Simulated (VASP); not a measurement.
A convergence study with VASP on ZnTe (space group no. 216 when undisturbed): one setting is varied, all else stays as given below, so the limit is that of these other settings. One atom is moved off its site, so that forces are finite.

```xyz
2
Lattice="0.0000 3.0408 3.0408 3.0408 0.0000 3.0408 3.0408 3.0408 0.0000" Properties=species:S:1:pos:R:3 pbc="T T T"
Zn     0.0289     0.0289     0.0289
Te     1.5204     1.5204     1.5204
```

Method: PBE GGA, VASP's PBE PAW potentials (set 64) (plane waves; VASP). The tightest run used: 720 eV cut-off, 7×7×7 Γ-centred mesh, Fermi-Dirac smearing of 0.050 eV, potentials Zn Te.

**Question.** The settings run are ENCUT = 105; ENCUT = 120; ENCUT = 135; ENCUT = 150; ENCUT = 165; ENCUT = 180; ENCUT = 210; ENCUT = 240; ENCUT = 270; ENCUT = 330; ENCUT = 360; ENCUT = 405; ENCUT = 450; ENCUT = 525; ENCUT = 600; ENCUT = 720. From which on does the stress (every component) stay within 0.1 GPa of the tightest run?

**Answer.** From ENCUT = 450 on: it is off by 0.05 there and by no more than 0.1 in any finer run, while ENCUT = 405 is off by 0.18.
```csv
setting,E (eV/atom),pressure (GPa),largest force (eV/Å),plane waves,difference judged (GPa)
ENCUT = 105,31.7136,-806.68,0.369,147,809.18
ENCUT = 120,13.7843,-475.64,0.132,173,478.13
ENCUT = 135,4.6820,-267.81,0.225,206,270.31
ENCUT = 150,0.9102,-155.66,0.297,259,158.15
ENCUT = 165,-1.0969,-86.30,0.308,283,88.79
ENCUT = 180,-1.9067,-49.31,0.298,331,51.80
ENCUT = 210,-2.4565,-13.79,0.289,394,16.28
ENCUT = 240,-2.5589,-1.82,0.291,531,4.32
ENCUT = 270,-2.5764,1.77,0.294,577,0.72
ENCUT = 330,-2.5791,2.37,0.294,773,0.12
ENCUT = 360,-2.5785,2.30,0.294,893,0.19
ENCUT = 405,-2.5785,2.31,0.295,1051,0.18
ENCUT = 450,-2.5788,2.44,0.295,1243,0.05
ENCUT = 525,-2.5790,2.50,0.295,1550,0.01
ENCUT = 600,-2.5789,2.48,0.295,1899,0.01
ENCUT = 720,-2.5788,2.49,0.294,2487,0.00
```

Left out are rungs that failed or repeat a setting and relaxations that didn't move; long series are thinned to 24 rows.

The structure is a typed ZnTe crystal (space group no. 216). The cell was not relaxed at this level, it is distorted from the ideal structure.
